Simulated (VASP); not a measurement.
Write an ASE script for VASP 6.6.1 that does the following.

```yaml
Task: relaxation of the atoms
Functional: r2SCAN
Potentials_or_basis: VASP PAW PBE potentials, release 64 (Ba_sv, As)
Cutoff: 520 eV
k_mesh: 7 × 7 × 7
Occupations: gaussian, width 0.05 eV
Spin: no spin polarisation
Optimiser: vasp
Further_INCAR_settings: ALGO = Normal; EDIFF = 1.00e-06; IBRION = 2; EDIFFG = -5.00e-03; NSW = 40
```

The structure of BaAs lies in POSCAR:

```
BaAs
1.0
    4.0245855900      0.0000000000      0.0000000000
    0.0000000000      4.0245855900      0.0000000000
    0.0000000000      0.0000000000      4.0245855900
Ba As
1 1
Direct
    0.0169840000     -0.0414050000     -0.0064800000
    0.5145080000      0.5257930000      0.4997880000
```

The cell was built by a generator and needn't be a form met in nature.

The cell isn't the ideal one: atoms moved at random, drawn with an rms of 0.15 Å.

One way to write it, as run:

run.py

```python
from ase.calculators.vasp import Vasp
from ase.io import read

atoms = read('POSCAR')
calc = Vasp(
    directory='calc',
    xc='r2scan',
    pp='PBE',
    setups='recommended',
    prec='Accurate',
    encut=520,
    ediff=1e-06,
    ismear=0,
    sigma=0.05,
    lreal=False,
    lasph=True,
    nelm=80,
    algo='Normal',
    isif=2,
    lwave=False,
    lcharg=False,
    lmixtau=True,
    ibrion=2,
    nsw=40,
    ediffg=-0.005,
    kpts=[7, 7, 7],
    gamma=True,
)
atoms.calc = calc

print('energy (eV):', atoms.get_potential_energy())
print('free energy (eV):', atoms.get_potential_energy(force_consistent=True))
print('forces (eV/A):')
print(atoms.get_forces())
print('stress (eV/A^3, Voigt):', atoms.get_stress())
print('Fermi level (eV):', calc.get_fermi_level())
print('cell (A, degrees):', atoms.cell.cellpar())
print('volume (A^3):', atoms.get_volume())
print('scaled positions:')
print(atoms.get_scaled_positions())
```

Potentials or basis: VASP PAW PBE potentials, release 64 (Ba_sv, As).

Command:

```bash
$ python run.py
```

Results of the run:

```
Energy gained by relaxing : 36.8 meV/atom
Ionic steps               : 7
Pressure after relaxing   : 0.1 GPa
Band gap on the k mesh    : none (metal or under the smearing width)
```

Caveat: the PAW data sets were made with another functional, which shifts forces and pressure a little.

Wall time 13 min on 1 thread of Intel(R) Xeon(R) 6975P-C (Granite Rapids), with other jobs on the host, peak memory 0.29 GiB.
